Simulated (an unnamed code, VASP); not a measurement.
# Ni4Cl (Cl/Ni(111)): VASP beside the unnamed code, part 2 of 3

One calculation is typed for both programs; each brings its own data sets. How far apart do they land? Of the first pair: The structure shown is the start of the unnamed-code relaxation below; VASP solves that cell, so the two are compared at the walk's first step.

VASP 6.6.1 and the unnamed code.

So far: Set-up; the unnamed code: relaxation, PBE.

## 3. VASP: single point, PBE, start cell, pair 1

Level of this step: PBE, spin-polarised from a ferromagnetic start; plane waves and PAW (Ni, Cl) (VASP).

The same cell, functional, mesh and smearing now go to VASP, with its own data sets.

Lines of VASP's logs that name or quote its potential files are left out.

Contents of INCAR:

```
SYSTEM = Ni4Cl
PREC = Accurate
ENCUT = 520
EDIFF = 1E-06
NELM = 200
ISMEAR = -1
SIGMA = 0.1
LREAL = .FALSE.
ALGO = Normal
GGA = PE
NBANDS = 34
ISPIN = 2
MAGMOM = 0.69 0.71 0.72 0.71 -0
LASPH = .TRUE.
LMAXMIX = 4
LORBIT = 11
LWAVE = .FALSE.
LCHARG = .FALSE.
ISIF = 2
LDIPOL = .TRUE.
IDIPOL = 3
DIPOL = 0.5 0.5 0.503
LVHAR = .TRUE.
GGA_COMPAT = .FALSE.
NELMDL = -8
KPAR = 4
```

Contents of POSCAR:

```
Ni4Cl
1.0
    2.4890158698      0.0000000000      0.0000000000
    1.2445079349      2.1555509736      0.0000000000
    0.0000000000      0.0000000000     25.8942461607
Ni Cl
4 1
Direct
    0.0000000242      0.0000000041      0.3475675617
    0.3333333575      0.3333333374      0.4260511363
    0.6666666908      0.6666666707      0.5042736876
    0.0000000242      0.0000000041      0.5817109294
    0.3333333575      0.3333333374      0.6524324321
```

Contents of KPOINTS:

```
Automatic mesh
0
Gamma
12 12 1
0 0 0
```

PAW data sets: Ni and Cl (PBE family, release 64).

Launch:

```bash
$ mpirun -np 4 vasp_std
```

Numbers of over 12 decimals in the logs are rounded to 6 here.

Output:

```text
[banner, memory and clock lines left out]
running    4 mpi-ranks, on    1 nodes
 distrk:  each k-point on    1 cores,    4 groups
 distr:  one band on    1 cores,    1 groups

 POSCAR found type information on POSCAR NiCl
 POSCAR found :  2 types and       5 ions
 LDA part: xc-table for (Slater+PW92), standard interpolation
 POSCAR, INCAR and KPOINTS ok, starting setup
 FFT: planning ... GRIDC
 FFT: planning ... GRID_SOFT
 FFT: planning ... GRID
 WAVECAR not read
 entering main loop
       N       E                     dE             d eps       ncg     rms          rms(c)
DAV:   1     0.368372362085E+03    0.36837E+03   -0.20841E+04  2584   0.146E+03
DAV:   2     0.142714124623E+02   -0.35410E+03   -0.33077E+03  2646   0.331E+02
DAV:   3    -0.233159485520E+02   -0.37587E+02   -0.34766E+02  3078   0.129E+02
DAV:   4    -0.250967722785E+02   -0.17808E+01   -0.17069E+01  2976   0.260E+01
DAV:   5    -0.251435447211E+02   -0.46772E-01   -0.46228E-01  3418   0.377E+00
DAV:   6    -0.251455030377E+02   -0.19583E-02   -0.19576E-02  3242   0.724E-01
DAV:   7    -0.251455846994E+02   -0.81662E-04   -0.81656E-04  3784   0.130E-01
DAV:   8    -0.251455866316E+02   -0.19322E-05   -0.19322E-05  2840   0.166E-02    0.257E+01
DAV:   9    -0.275691374575E+02   -0.24236E+01   -0.53895E+01  2952   0.124E+02    0.331E+01
DAV:  10    -0.310891697696E+02   -0.35200E+01   -0.68725E+01  3186   0.142E+02    0.302E+01
DAV:  11    -0.781398328139E+02   -0.47051E+02   -0.16268E+02  3666   0.200E+02    0.778E+01
DAV:  12    -0.303202276825E+02    0.47820E+02   -0.58642E+01  3594   0.430E+01    0.340E+01
DAV:  13    -0.559276511163E+02   -0.25607E+02   -0.61330E+01  3636   0.109E+02    0.587E+01
DAV:  14    -0.237455198179E+02    0.32182E+02   -0.32409E+02  4548   0.115E+02    0.230E+01
[...]
DAV:  49    -0.213878207941E+02   -0.96978E-04   -0.14404E-06  2116   0.116E-02    0.587E-03
DAV:  50    -0.213878829098E+02   -0.62116E-04   -0.68347E-07  2042   0.947E-03    0.237E-03
DAV:  51    -0.213879135036E+02   -0.30594E-04   -0.21474E-07  1922   0.352E-03    0.233E-03
DAV:  52    -0.213879254460E+02   -0.11942E-04   -0.10412E-07  1860   0.446E-03    0.823E-04
DAV:  53    -0.213879338935E+02   -0.84475E-05   -0.92752E-08  1926   0.155E-03    0.618E-04
DAV:  54    -0.213879368280E+02   -0.29346E-05   -0.29447E-08  1834   0.146E-03    0.679E-04
DAV:  55    -0.213879387075E+02   -0.18795E-05   -0.23558E-08  1846   0.114E-03    0.447E-04
DAV:  56    -0.213879392152E+02   -0.50774E-06   -0.81107E-09  1798   0.510E-04
   1 F= -.21387939E+02 E0= -.21267742E+02  d E =-.240395E+00  mag=     2.6651
```

Parts of OUTCAR (step 3):

```text
ion  position               nearest neighbor table
   1  0.000  0.000  0.348-   2 2.49   2 2.49   2 2.49
   2  0.333  0.333  0.426-   3 2.48   3 2.48   3 2.48   1 2.49   1 2.49   1 2.49
   3  0.667  0.667  0.504-   4 2.47   4 2.47   4 2.47   2 2.48   2 2.48   2 2.48
   4  0.000  0.000  0.582-   5 2.33   5 2.33   5 2.33   3 2.47   3 2.47   3 2.47
   5  0.333  0.333  0.652-   4 2.33   4 2.33   4 2.33

  LATTYP: Found a hexagonal cell.
 ALAT       =     2.4890158697
 C/A-ratio  =    10.4034074172

 Subroutine GETGRP returns: Found  6 space group operations
 (whereof  6 operations were pure point group operations)

The static configuration has the point symmetry C_3v.

 Found     19 irreducible k-points:

   k-points           NKPTS =     19   k-points in BZ     NKDIM =     19   number of bands    NBANDS=     34

   dimension x,y,z NGX =    20 NGY =   20 NGZ =  196
   dimension x,y,z NGXF=    40 NGYF=   40 NGZF=  392

   ENCUT  =  520.0 eV  38.22 Ry    6.18 a.u.   4.63  4.63 48.15*2*pi/ulx,y,z

   NELECT =      47.0000    total number of electrons

 k-points in reciprocal lattice and weights: Automatic mesh
   0.00000000  0.00000000  0.00000000       0.007
   0.08333333  0.00000000  0.00000000       0.042
   0.16666667 -0.00000000  0.00000000       0.042
   0.25000000 -0.00000000  0.00000000       0.042
   0.33333333 -0.00000000  0.00000000       0.042
   0.41666667  0.00000000  0.00000000       0.042
   0.50000000 -0.00000000  0.00000000       0.021
   0.16666667  0.08333333  0.00000000       0.042
   0.25000000  0.08333333  0.00000000       0.083
[...]
-0.41666667  0.25000000  0.00000000       0.083
  -0.33333333  0.33333333  0.00000000       0.014

 dipolmoment           0.000000      0.000000     -0.029470 electrons x Angstroem

 average (electrostatic) potential at core
       1 -89.9182       2 -90.1540       3 -90.1563       4 -90.2908       5 -96.1713

 E-fermi :   1.2303

 spin component 1
 k-point     1 :       0.0000    0.0000    0.0000
  band No.  band energies     occupation
    ...
     22       0.2364      0.99995
     23       0.2364      0.99995
     24       0.5599      0.99878
     25       0.5599      0.99878
     26       1.0741      0.82664
     27       2.7897      0.00000
     28       2.7897      0.00000
     29       4.2651      0.00000
     30       5.5950      0.00000
     31       5.9404      0.00000
    ...

 k-point     2 :       0.0833    0.0000    0.0000
  band No.  band energies     occupation
    ...
     21      -0.0457      1.00000
     22       0.0712      0.99999
     23       0.2417      0.99995
     24       0.5397      0.99900
     25       0.5628      0.99874
     26       1.7940      0.00355
     27       1.9338      0.00088
     28       2.5634      0.00000
     29       4.4961      0.00000
     30       5.8096      0.00000
    ...

 k-point     3 :       0.1667   -0.0000    0.0000
  band No.  band energies     occupation
    ...
     22      -0.0026      1.00000
     23       0.2465      0.99995
     24       0.4009      0.99975
     25       0.5686      0.99866
     26       1.1420      0.70743
     27       2.0431      0.00030
     28       2.8740      0.00000
     29       5.1802      0.00000
     30       6.4289      0.00000
     31       6.7394      0.00000
    ...

 k-point     4 :       0.2500   -0.0000    0.0000
  band No.  band energies     occupation
    ...
     21      -0.0947      1.00000
     22       0.0561      0.99999
     23       0.2659      0.99994
     24       0.4233      0.99969
     25       0.5712      0.99863
     26       1.5091      0.05798
     27       1.7986      0.00339
     28       4.0487      0.00000
     29       6.2941      0.00000
     30       7.3172      0.00000
    ...

 k-point     5 :       0.3333   -0.0000    0.0000
  band No.  band energies     occupation
    ...
     22       0.3366      0.99987
     23       0.4124      0.99972
     24       0.5774      0.99854
     25       0.7862      0.98836
     26       1.1313      0.72916
     27       2.6413      0.00000
     28       5.2125      0.00000
     29       7.7236      0.00000
     30       7.7995      0.00000
     31       9.1233      0.00000
    ...

 k-point     6 :       0.4167    0.0000    0.0000
  band No.  band energies     occupation
    ...
     21       0.5476      0.99892
     22       0.6126      0.99793
     23       0.7091      0.99458
     24       0.9331      0.95131
     25       1.0676      0.83575
     26       1.8471      0.00209
     27       3.5668      0.00000
     28       5.3677      0.00000
     29       7.2700      0.00000
     30       7.8156      0.00000
    ...

  Total        8.6394799      8.6394799      1.8211501     -0.0000000      0.0000000      0.0000000
  in kB       99.6343161     99.6343161     21.0023114     -0.0000000      0.0000000      0.0000000
  external PRESSURE =      73.4236479 kB  Pullay stress =       0.0000000 kB

  energy-cutoff  :      520.00
  volume of cell :      138.93
      direct lattice vectors                 reciprocal lattice vectors
     2.489015870  0.000000000  0.000000000     0.401765217 -0.231959256  0.000000000
     1.244507935  2.155550974  0.000000000     0.000000000  0.463918512  0.000000000
     0.000000000  0.000000000 25.894246161     0.000000000  0.000000000  0.038618618

 POSITION                                       TOTAL-FORCE (eV/Angst)
 -----------------------------------------------------------------------------------
      0.00000      0.00000      9.00000        -0.000000     -0.000000      0.144846
      1.24451      0.71852     11.03227         0.000000     -0.000000     -0.167227
      2.48902      1.43703     13.05779        -0.000000     -0.000000     -0.169172
      0.00000      0.00000     15.06297        -0.000000     -0.000000     -0.734504
      1.24451      0.71852     16.89425        -0.000000      0.000000      0.926055
 -----------------------------------------------------------------------------------
    total drift:                               -0.000051     -0.000007     -0.000637

  FREE ENERGIE OF THE ION-ELECTRON SYSTEM (eV)
  ---------------------------------------------------
  free  energy   TOTEN  =       -21.3879392152 eV

  energy  without entropy=      -21.1475444612  energy(sigma->0) =      -21.26774184

 vacuum level on the upper side and lower side of the slab         5.290         6.285

 total charge
# of ion       s       p       d       tot
------------------------------------------
    1        0.488   0.379   8.303   9.170
    2        0.494   0.495   8.313   9.302
    3        0.499   0.504   8.318   9.322
    4        0.455   0.518   8.447   9.420
    5        1.655   3.439   0.000   5.094
--------------------------------------------------
tot          3.591   5.336  33.380  42.307

 magnetization (x)
# of ion       s       p       d       tot
------------------------------------------
    1       -0.005  -0.022   0.715   0.688
    2       -0.006  -0.024   0.716   0.686
    3       -0.005  -0.022   0.670   0.643
    4       -0.006  -0.014   0.611   0.591
    5        0.005   0.081   0.000   0.086
--------------------------------------------------
tot         -0.017  -0.001   2.712   2.694

[... 6 further parts left out ...]
```

## 4. Comparison

Known differences besides the potentials themselves: VASP starts from the moments at which the unnamed code ended; the data sets hold 79 valence electrons in the unnamed code (on its default PAW (the set named soft_2) files) and 47 in VASP; the cutoff is 420 eV in the unnamed code and 520 eV in VASP. Total energies have different zeros and are not compared.

Forces (eV/Å; atoms numbered as in POSCAR):

| atom | unnamed code x, y, z | VASP x, y, z |
| --- | --- | --- |
| Ni1 | 0.000, 0.000, 0.145 | 0.000, 0.000, 0.145 |
| Ni2 | 0.000, 0.000, -0.167 | 0.000, 0.000, -0.167 |
| Ni3 | 0.000, 0.000, -0.178 | 0.000, 0.000, -0.169 |
| Ni4 | 0.000, 0.000, -0.722 | 0.000, 0.000, -0.735 |
| Cl5 | 0.000, 0.000, 0.922 | 0.000, 0.000, 0.926 |

The forces differ by 3.9 meV/Å r.m.s., which is 1.3 % of the r.m.s. force of 0.314 eV/Å (both taken over all components). Moments aren't recorded for both runs of this pair, so they may hold unlike magnetic states. Where the cell holds vacuum, a pressure given here is an average over it and none of the material.

## 5. The unnamed code: relaxation, PBE

This run makes the geometry at which the two programs are then compared.

The structure compared here is the end of the unnamed-code relaxation.

This is the run of step 2 again, met here at its other cell.

## 6. VASP: single point, PBE, relaxed atoms in a fixed cell, pair 2

The same cell, functional, mesh and smearing now go to VASP, with its own data sets.

Changes to INCAR since step 3:

```diff
@@ -21,3 +21,3 @@
 IDIPOL = 3
-DIPOL = 0.5 0.5 0.503
+DIPOL = 0.5 0.5 0.511
 LVHAR = .TRUE.
```

Contents of POSCAR:

```
Ni4Cl
1.0
    2.4890158698      0.0000000000      0.0000000000
    1.2445079349      2.1555509736      0.0000000000
    0.0000000000      0.0000000000     25.8942461607
Ni Cl
4 1
Direct
    1.0000000000      1.0000000000      0.3475675617
    0.3333333333      0.3333333333      0.4260511342
    0.6666666666      0.6666666666      0.5042715434
    1.0000000000      1.0000000000      0.5816748647
    0.3333333333      0.3333333333      0.7214970811
```

KPOINTS is that of step 3.

Launch:

```bash
$ mpirun -np 4 vasp_std
```

Output:

```text
[... set-up lines as in an earlier step ...]
 entering main loop
       N       E                     dE             d eps       ncg     rms          rms(c)
DAV:   1     0.357329054264E+03    0.35733E+03   -0.20696E+04  2584   0.145E+03
DAV:   2     0.114145987684E+02   -0.34591E+03   -0.32337E+03  2684   0.327E+02
DAV:   3    -0.240037246564E+02   -0.35418E+02   -0.32715E+02  3132   0.123E+02
DAV:   4    -0.255181416171E+02   -0.15144E+01   -0.14031E+01  2982   0.214E+01
[...]
DAV:  80    -0.215007518155E+02   -0.35025E-05   -0.25321E-07  1902   0.496E-03    0.184E-03
DAV:  81    -0.215007537801E+02   -0.19646E-05   -0.13767E-07  1852   0.268E-03    0.135E-03
DAV:  82    -0.215007540191E+02   -0.23901E-06   -0.19910E-08  1808   0.148E-03
   1 F= -.21500754E+02 E0= -.21339350E+02  d E =-.322808E+00  mag=     0.8234
```

Hardware: 4 MPI ranks of Intel Xeon Platinum 8488C (Sapphire Rapids), shared host.

Parts of OUTCAR (step 6):

```text
  Total        2.2976724      2.2976724     -0.2100372      0.0000000     -0.0000000     -0.0000000
  in kB       26.4977779     26.4977779     -2.4222420      0.0000000     -0.0000000     -0.0000000
  external PRESSURE =      16.8577713 kB  Pullay stress =       0.0000000 kB

 POSITION                                       TOTAL-FORCE (eV/Angst)
 -----------------------------------------------------------------------------------
      0.00000      0.00000      9.00000         0.000000      0.000000      0.166277
      1.24451      0.71852     11.03227        -0.000000     -0.000000     -0.190064
      2.48902      1.43703     13.05773        -0.000000      0.000000     -0.023408
      0.00000      0.00000     15.06203         0.000000      0.000000      0.047209
      1.24451      0.71852     18.68262         0.000000      0.000000     -0.000014
 -----------------------------------------------------------------------------------
    total drift:                                0.000000      0.000000     -0.000502

  FREE ENERGIE OF THE ION-ELECTRON SYSTEM (eV)
  ---------------------------------------------------
  free  energy   TOTEN  =       -21.5007540191 eV

  energy  without entropy=      -21.1779461720  energy(sigma->0) =      -21.33935010

 magnetization (x)
# of ion       s       p       d       tot
------------------------------------------
    1       -0.005  -0.022   0.688   0.661
    2       -0.005  -0.018   0.647   0.624
    3       -0.000   0.000   0.090   0.089
    4        0.002   0.009  -0.542  -0.531
    5        0.000   0.000   0.000   0.000
--------------------------------------------------
tot         -0.009  -0.030   0.883   0.843

[... 2 parts as in an earlier step ...]

[... 1 further part left out ...]
[key lines of the parts left out:]
E-fermi :   0.6323
```

## 7. Differences

What differs besides the data sets and the points named for the pairs above, as far as they apply: the data sets hold 79 valence electrons in the unnamed code (on its default PAW (the set named soft_2) files) and 47 in VASP; site moments are counted in spheres of each program's own size. Total energies have different zeros and are not compared.

Both answers:

| quantity | unnamed code | VASP | difference |
| --- | --- | --- | --- |
| total moment (μB) | 2.67 | 0.82 | +1.84 |
| moment on Ni1 (μB) | 0.69 | 0.66 | +0.03 |
| moment on Ni2 (μB) | 0.71 | 0.62 | +0.09 |
| moment on Ni4 (μB) | 0.71 | -0.53 | +1.24 |
| moment on Ni3 (μB) | 0.72 | 0.09 | +0.63 |
| work function, lower of the two faces (eV) | 5.08 | 5.05 | +0.03 |
| work function, higher of the two faces (eV) | 5.70 | 5.70 | 0.00 |

Forces (eV/Å; atoms numbered as in POSCAR):

| atom | unnamed code x, y, z | VASP x, y, z |
| --- | --- | --- |
| Ni1 | 0.000, 0.000, 0.141 | 0.000, 0.000, 0.166 |
| Ni2 | 0.000, 0.000, -0.140 | 0.000, 0.000, -0.190 |
| Ni3 | 0.000, 0.000, -0.003 | 0.000, 0.000, -0.023 |
| Ni4 | 0.000, 0.000, 0.001 | 0.000, 0.000, 0.047 |
| Cl5 | 0.000, 0.000, 0.000 | 0.000, 0.000, 0.000 |

The forces differ by 20 meV/Å r.m.s., which is 29.4 % of the r.m.s. force of 0.067 eV/Å (both taken over all components). Where the cell holds vacuum, a pressure given here is an average over it and none of the material. The two runs ended with unlike total or site moments, perhaps in different magnetic states; the other differences may follow from that, so they don't measure the programs' precision.

## 8. Other set-ups

Further runs change the set-up of one program: the unnamed code's method, potentials or start, or VASP's data sets, cutoff or form of LDA. The table gives the unnamed code less VASP for each quantity, since a change that brings one quantity closer may part another.

| run | r.m.s. force difference (meV/Å) | total moment (μB) | work function, lower of the two faces (eV) | work function, higher of the two faces (eV) |
| --- | --- | --- | --- | --- |
| as above | 20 | 1.8 | 0.031 | 0.0011 |
| VASP with the data sets Ni_sv_GW and Cl and a cutoff of 510 eV | 26 | 2.8 | -0.088 | -0.0054 |

## 9. The unnamed code: relaxation, PBE

This run makes the geometry at which the two programs are then compared. This pair takes another composition, Ni16Cl, with 17 atoms.

The structure compared here is the end of the unnamed-code relaxation.

Contents of input.yaml:

```yaml
crystal:
  lattice:
    - [4.9780317395, 0.0, 0.0]
    - [2.4890158698, 4.3111019473, 0.0]
    - [0.0, 0.0, 25.8942461607]
  atoms:
    - { symbol: Ni, position: [0.0, 0.0, 0.3475675617], spin: 0.7 }
    - { symbol: Ni, position: [0.1666666667, 0.1666666667, 0.4260511342], spin: 0.72 }
    - { symbol: Ni, position: [0.3333333333, 0.3333333333, 0.5042736981], spin: 0.72 }
    - { symbol: Ni, position: [0.0, 0.0, 0.5817109384], spin: 0.7 }
    - { symbol: Ni, position: [0.0, 0.5, 0.3475675617], spin: 0.7 }
    - { symbol: Ni, position: [0.1666666667, 0.6666666667, 0.4260511342], spin: 0.72 }
    - { symbol: Ni, position: [0.3333333333, 0.8333333333, 0.5042736981], spin: 0.72 }
    - { symbol: Ni, position: [0.0, 0.5, 0.5817109384], spin: 0.7 }
    - { symbol: Ni, position: [0.5, 0.0, 0.3475675617], spin: 0.7 }
    - { symbol: Ni, position: [0.6666666667, 0.1666666667, 0.4260511342], spin: 0.72 }
    - { symbol: Ni, position: [0.8333333333, 0.3333333333, 0.5042736981], spin: 0.72 }
    - { symbol: Ni, position: [0.5, 0.0, 0.5817109384], spin: 0.7 }
    - { symbol: Ni, position: [0.5, 0.5, 0.3475675617], spin: 0.7 }
    - { symbol: Ni, position: [0.6666666667, 0.6666666667, 0.4260511342], spin: 0.72 }
    - { symbol: Ni, position: [0.8333333333, 0.8333333333, 0.5042736981], spin: 0.72 }
    - { symbol: Ni, position: [0.5, 0.5, 0.5817109384], spin: 0.7 }
    - { symbol: Cl, position: [0.1666666667, 0.1666666667, 0.6524324383] }
magnetization:
  spin_polarized: true
kpoints:
  mp_grid: { grid: [6, 6, 1] }
hamiltonian:
  xc: pbe
scf:
  occupations: { method: fermi_dirac, width: 0.1 }
  convergence: { dr2_threshold: 1.0e-08 }
efield:
  axis: 3
  dipole_correction: true
  ramp_position: 0.97
  ramp_width: 0.06
relax:
  f_tol: 0.02
  max_steps: 60
  constraints: [{ sites: [0, 1, 4, 5, 8, 9, 12, 13] }]
output:
  dos: { projected: true, e_range: [-8, 4] }
  write_potential: true
  write_density: true
  volumetric_format: npy
  elf: true
```

Launch:

```bash
$ dft run input.yaml --threads 4 --pin off --max-ram 6144MiB --backend cpu --events-out ev --progress --plain --runs-dir out
```

Output:

```text
[...]
Crystal: 17 atoms, lattice volume = 555.711 Å³
Basis set: ecut = 420 eV, 10857 PW (Γ), exchange–correlation on 72×72×360 points (8 copies of the dense FFT grid, shifted against one another)
Bands: 184, of which v1, the nominal top of the filled ones, is band 148 counted from 1 (147 counted from 0)
Symmetry: 6 space group operations
k-points: 7 of 36 (time reversal used)
[...]
Starting moments: Σ|m| = 11.36 μB on 16 of 17 sites
[...]
- { symbol: Ni, position: [0.0, 0.500000, 0.3475675617] }
    - { symbol: Ni, position: [0.166667, 0.666667, 0.426051] }
    - { symbol: Ni, position: [0.332585, 0.834831, 0.503712] }
    - { symbol: Ni, position: [-0.00251456, 0.505029, 0.583089] }
    - { symbol: Ni, position: [0.500000, -1.7959490104491818e-17, 0.3475675617] }
[...]
- { symbol: Ni, position: [0.5, 0.500000, 0.3475675617] }
    - { symbol: Ni, position: [0.666667, 0.666667, 0.426051] }
    - { symbol: Ni, position: [0.833333, 0.833333, 0.506436] }
    - { symbol: Ni, position: [0.5, 0.500000, 0.578831] }
    - { symbol: Cl, position: [0.166667, 0.166667, 0.651036] }
```

Elapsed: 7 min, on 4 threads of Arm Neoverse N1, shared host; peak memory 3.1 GiB.

(Continued in part 3 of 3.)

[Lines on the potential files, build, host, timing and source positions are cut from VASP's logs without a mark.]

[Logs are printed without paths, hosts, clocks, repeated set-up lines and the standing remarks that a program may print on its own settings, such as how far it seeks lower states.]

[Hosts, paths, dates, database ids (printed as entryN), source tags and the programs' standing remarks are cut or masked in the printed files.]

[VASP runs that did not converge can be left out without a line of their own.]
